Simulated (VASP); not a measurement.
Method: r2SCAN+rVV10, VASP's PBE PAW potentials (set 64) (plane waves; VASP).

A VASP calculation is set up with these files.

### KPOINTS
```
Automatic mesh
0
Gamma
10 10 4
0 0 0
```

**INCAR**
```
# general
SYSTEM   = BN
PREC     = Accurate
ENCUT    = 520   # plane-wave cut-off (eV)
LREAL    = .FALSE.
LASPH    = .TRUE.   # aspherical one-centre terms

# electronic loop
EDIFF    = 1E-7
NELM     = 100   # most electronic steps
ALGO     = Normal   # blocked Davidson
LMIXTAU  = .TRUE.

# smearing
ISMEAR   = 0
SIGMA    = 0.05   # width (eV)

# functional
METAGGA  = R2SCAN
LUSE_VDW = .TRUE.
BPARAM   = 11.95
CPARAM   = 0.0093

# ions
IBRION   = 2   # conjugate gradients
NSW      = 30   # most ionic steps
ISIF     = 4
EDIFFG   = -0.01   # ionic stop

# output
LWAVE    = .FALSE.
LCHARG   = .FALSE.
```

POSCAR:
```
BN
1.0
  1.2755707816  -2.2093537980   0.0000000000
  1.2755707816   2.2093537980   0.0000000000
  0.0000000000   0.0000000000   6.5817528902
B N
2 2
direct
  0.3333330000   0.6666670000   0.2500000000
  0.6666670000   0.3333330000   0.7500000000
  0.6666670000   0.3333330000   0.2500000000
  0.3333330000   0.6666670000   0.7500000000
```

POTCAR, in this order: B N (PBE.64 set). Program: vasp_std.

Question: Predict the energy per atom (σ→0).

Answer: 
| Item | Result |
|---|---|
| energy per atom (σ→0) | -9.559 eV/atom |

File OSZICAR:
```
...
DAV:  11    -0.382359752592E+02   -0.62573E-05   -0.34670E-07  1280   0.715E-03    0.299E-04
DAV:  12    -0.382359730615E+02    0.21977E-05   -0.44319E-08   776   0.277E-03    0.154E-04
DAV:  13    -0.382359745993E+02   -0.15378E-05   -0.44574E-08   740   0.259E-03    0.931E-05
DAV:  14    -0.382359740563E+02    0.54307E-06   -0.43065E-09   600   0.861E-04    0.458E-05
DAV:  15    -0.382359742293E+02   -0.17300E-06   -0.33269E-10   576   0.203E-04    0.344E-05
DAV:  16    -0.382359741197E+02    0.10958E-06   -0.60578E-10   576   0.321E-04    0.219E-05
DAV:  17    -0.382359741622E+02   -0.42492E-07   -0.13057E-10   576   0.120E-04
   2 F= -.38235974E+02 E0= -.38235974E+02  d E =-.796311E-01
```

The compound is BN in the hex structure. This cell is one point of a volume scan, at 1.06 of the reference volume. Symmetry was kept, so distortions that lower it aren't found.
